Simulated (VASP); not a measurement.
Energy against volume of Sn (diamond). Level of theory: PBE GGA with D3 dispersion (zero damping), VASP's PBE PAW potentials (set 64) (plane waves; VASP 6.6.1). Settings: 520 eV cut-off, 10×10×10 Γ-centred mesh, first-order Methfessel-Paxton smearing of 0.10 eV, potentials Sn_d.

| V (Å³/atom) | E (eV/atom) |
|---|---|
| 33.993 | -4.00611 |
| 35.078 | -4.01937 |
| 36.163 | -4.02344 |
| 37.248 | -4.01991 |

Q: Fit these four points and predict the energy of the run at 38.333 Å³/atom.

A: A cubic in V^(−2/3), the third-order Birch-Murnaghan form, passes through the four points with V0 = 36.17 Å³/atom and B0 = 37 GPa, and gives -4.0101 eV/atom there. The run gave -4.0100 eV/atom, +0.1 meV/atom from the fit; all five points give B0 = 37 GPa.

The compound is Sn in the diamond structure, grey tin, stable below 13 °C. It was relaxed first, which changed the volume by +6 %.
